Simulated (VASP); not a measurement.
Level of theory: PBE GGA, VASP's PBE PAW potentials (set 64) (plane waves; VASP 6.6.1).

Input for VASP

### INCAR
```
SYSTEM = C
PREC = Normal
ENCUT = 500
EDIFF = 1E-8
NELM = 1
ALGO = Exact
LREAL = .FALSE.
LASPH = .TRUE.
ISMEAR = 0
SIGMA = 0.01
GGA = PE
LWAVE = .TRUE.
LCHARG = .FALSE.
NBANDS = 331
LOPTICS = .TRUE.
```

**POSCAR**
```
C
1
    0.0000000000     1.8298450000     1.8298450000
    1.8298450000     0.0000000000     1.8298450000
    1.8298450000     1.8298450000     0.0000000000
C
2
Direct
  0.0000000000   0.0000000000   0.0000000000
  0.2500000000   0.2500000000   0.2500000000
```

### KPOINTS
```
Automatic mesh
0
Gamma
 4 4 4
0 0 0
```

POTCAR, in this order: C_GW_new (PBE.64 set). Program: vasp_std. Read from the step before: WAVECAR.

What VASP printed:

**OSZICAR**
```
       N       E                     dE             d eps       ncg     rms          rms(c)
DIA:   1    -0.179887493707E+02   -0.17989E+02    0.00000E+00     0   0.000E+00
   1 F= -.17988749E+02 E0= -.17988749E+02  d E =0.000000E+00
 imaginary and real dielectric function
```

### OUTCAR
```


 plasma frequency squared (from intraband transitions) (eV^2)
  --------------------------------------------------------------------------------------
       0.000       0.000       0.000
       0.000       0.000       0.000
       0.000       0.000       0.000

 plasma frequency squared (from interband transitions, int dw w eps(2)(w)) (eV^2)
  --------------------------------------------------------------------------------------
     992.110       0.000      -0.000      -0.000       0.000      -0.000
      -0.000       0.000     992.110       0.000      -0.000      -0.000
       0.000       0.000      -0.000       0.000     992.110       0.000
```
(Selected blocks of OUTCAR.)

OUTCAR:
```
 val. band max:       11.4118412149   @ k =   0.0000   0.0000   0.0000

 cond. band min:      15.6636424251   @ k =   0.2500   0.2500   0.0000



 k-point     1 :       0.0000    0.0000    0.0000
  band No.  band energies     occupation
      1      -9.0624      2.00000
      2      11.4115      2.00000
      3      11.4118      2.00000
      4      11.4118      2.00000
      5      16.7915      0.00000
      6      16.7918      0.00000
      7      16.7918      0.00000
      8      23.0431      0.00000
      9      29.7520      0.00000
     10      37.0811      0.00000
     11      37.0811      0.00000
     12      38.0878      0.00000
     13      38.0879      0.00000
     14      38.0879      0.00000
     15      44.8267      0.00000
     16      56.0867      0.00000
     17      56.0873      0.00000
     18      56.0873      0.00000
     19      75.3036      0.00000
     20      75.3038      0.00000
     21      75.3038      0.00000
     22      79.6767      0.00000
     23      79.6767      0.00000
     24      82.6229      0.00000
     25      82.6229      0.00000
     26      82.6231      0.00000
     27      86.2974      0.00000
     28      86.2981      0.00000
     29      86.2981      0.00000
     30      93.7914      0.00000
     31     105.2414      0.00000
     32     105.2416      0.00000
     33     105.2416      0.00000
     34     110.7432      0.00000
     35     110.7432      0.00000
     36     110.8333      0.00000
     37     110.8333      0.00000
     38     110.8333      0.00000
     39     111.0573      0.00000
     40     111.0573      0.00000
     41     115.6653      0.00000
     42     115.6653      0.00000
     43     115.6653      0.00000
     44     116.7483      0.00000
     45     116.7483      0.00000
     46     116.7485      0.00000
     47     117.9789      0.00000
     48     117.9789      0.00000
     49     117.9790      0.00000
     50     118.7943      0.00000
     51     124.9803      0.00000
     52     126.4479      0.00000
...
```

This step diagonalises the Hamiltonian once, from the orbitals of the step before, to get the empty bands. It doesn't iterate to self-consistency, so its total energy is only as good as the density it starts from.

The compound is C in the diamond structure. This cell is one point of a volume scan, at 1.08 of the reference volume. The k-mesh is coarse (spacing up to 0.74 per Å, 2π included), so the numbers may not be converged in it.
